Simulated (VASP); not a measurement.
Calculation: PBEsol GGA, VASP's PBE PAW potentials (set 64) (plane waves; VASP).

A VASP calculation is set up with these files.

**KPOINTS**
```
Regular mesh
0
gamma
 8 8 8
0 0 0
```

File POSCAR:
```
Yb
1
    0.0000000000     2.6404427458     2.6404427458
    2.6404427458     0.0000000000     2.6404427458
    2.6404427458     2.6404427458     0.0000000000
Yb
1
Direct
  0.0000000000   0.0000000000   0.0000000000
```

**INCAR**
```
# general
SYSTEM =Yb
PREC   =Accurate
ENCUT  =480
LREAL  =.FALSE.
LASPH  =.TRUE.

# electronic loop
EDIFF  =1E-7
NELM   =100
ALGO   =Normal
LMAXMIX=6

# smearing
ISMEAR =0
SIGMA  =0.05

# functional
GGA    =PS

# ions
ISIF   =2

# output
LWAVE  =.FALSE.
LCHARG =.FALSE.
```

POTCAR, in this order: Yb_2 (PBE.64 set). Program: vasp_std.

What VASP printed:

### OSZICAR
```
       N       E                     dE             d eps       ncg     rms          rms(c)
DAV:   1     0.248782895346E+01    0.24878E+01   -0.42261E+03   480   0.829E+02
DAV:   2    -0.171789084287E+01   -0.42057E+01   -0.41354E+01   536   0.495E+01
DAV:   3    -0.174612160054E+01   -0.28231E-01   -0.28220E-01   584   0.485E+00
DAV:   4    -0.174621680761E+01   -0.95207E-04   -0.95206E-04   640   0.228E-01
DAV:   5    -0.174621728575E+01   -0.47814E-06   -0.47815E-06   640   0.119E-02    0.824E+00
DAV:   6    -0.175438535463E+01   -0.81681E-02   -0.87209E-04   592   0.278E-01    0.494E+00
DAV:   7    -0.175924719139E+01   -0.48618E-02   -0.20935E-03   560   0.434E-01    0.376E-02
DAV:   8    -0.175922775096E+01    0.19440E-04   -0.44430E-05   552   0.665E-02    0.182E-02
DAV:   9    -0.175922674294E+01    0.10080E-05   -0.69400E-06   624   0.246E-02    0.300E-03
DAV:  10    -0.175922620207E+01    0.54087E-06   -0.15781E-06   464   0.101E-02    0.328E-03
DAV:  11    -0.175922623891E+01   -0.36841E-07   -0.11488E-07   376   0.290E-03
   1 F= -.17592262E+01 E0= -.17591573E+01  d E =-.137918E-03
```

### OUTCAR
```
------------------------ aborting loop because EDIFF is reached ----------------------------------------
  FORCE on cell =-STRESS in cart. coord.  units (eV):
  Direction    XX          YY          ZZ          XY          YZ          ZX
  --------------------------------------------------------------------------------------
  Total       -0.0057256     -0.0057256     -0.0057256     -0.0000000     -0.0000000     -0.0000000
  in kB       -0.2491579     -0.2491579     -0.2491579     -0.0000000     -0.0000000     -0.0000000
  external PRESSURE =      -0.2491579 kB  Pullay stress =       0.0000000 kB
  volume of cell :       36.82
      direct lattice vectors                 reciprocal lattice vectors
     0.000000000  2.640442746  2.640442746    -0.189362182  0.189362182  0.189362182
     2.640442746  0.000000000  2.640442746     0.189362182 -0.189362182  0.189362182
     2.640442746  2.640442746  0.000000000     0.189362182  0.189362182 -0.189362182
 POSITION                                       TOTAL-FORCE (eV/Angst)
 -----------------------------------------------------------------------------------
      0.00000      0.00000      0.00000         0.000000      0.000000      0.000000
 -----------------------------------------------------------------------------------
    total drift:                               -0.000000     -0.000000     -0.000000
  FREE ENERGIE OF THE ION-ELECTRON SYSTEM (eV)
  ---------------------------------------------------
  free  energy   TOTEN  =        -1.7592262389 eV

  energy  without entropy=       -1.7590883213  energy(sigma->0) =       -1.75915728
```
(Selected blocks of OUTCAR.)

**OUTCAR**
```
 val. band max:        1.5528561803   @ k =  -0.2500   0.5000   0.2500

 cond. band min:       1.7020643291   @ k =  -0.3750   0.2500   0.1250


 Fermi energy:         1.6175459281

 k-point     1 :       0.0000    0.0000    0.0000
  band No.  band energies     occupation
      1     -21.3363      2.00000
      2     -21.3363      2.00000
      3     -21.3363      2.00000
      4      -3.5296      2.00000
      5       4.6910      0.00000
      6       4.6910      0.00000
      7       4.6910      0.00000
      8       6.8779      0.00000

 k-point     2 :       0.1250    0.0000    0.0000
  band No.  band energies     occupation
      1     -21.3898      2.00000
      2     -21.3433      2.00000
      3     -21.3433      2.00000
      4      -3.1723      2.00000
      5       4.1700      0.00000
      6       4.8461      0.00000
      7       4.8461      0.00000
      8       6.6599      0.00000

 k-point     3 :       0.2500    0.0000    0.0000
  band No.  band energies     occupation
      1     -21.5160      2.00000
      2     -21.3602      2.00000
      3     -21.3602      2.00000
      4      -2.1951      2.00000
      5       3.2094      0.00000
      6       4.9043      0.00000
      7       4.9043      0.00000
      8       6.7703      0.00000

 k-point     4 :       0.3750    0.0000    0.0000
  band No.  band energies     occupation
      1     -21.6383      2.00000
      2     -21.3770      2.00000
      3     -21.3770      2.00000
      4      -0.9231      2.00000
      5       2.3583      0.00000
      6       4.6020      0.00000
      7       4.6020      0.00000
      8       7.7545      0.00000

 k-point     5 :       0.5000    0.0000    0.0000
  band No.  band energies     occupation
      1     -21.6879      2.00000
      2     -21.3839      2.00000
      3     -21.3839      2.00000
      4      -0.1769      2.00000
      5       1.9074      0.00000
      6       4.4487      0.00000
      7       4.4487      0.00000
...
```

The 4f electrons are frozen in the core of the lanthanide potential, so the filled 4f levels are missing from the bands. The small gap between the printed band edges is read only from the points of the 8×8×8 mesh, without spin–orbit coupling, and doesn't show an insulator: real fcc Yb is a metal.

The compound is Yb in the fcc structure. It was relaxed first, which changed the volume by -11 %.
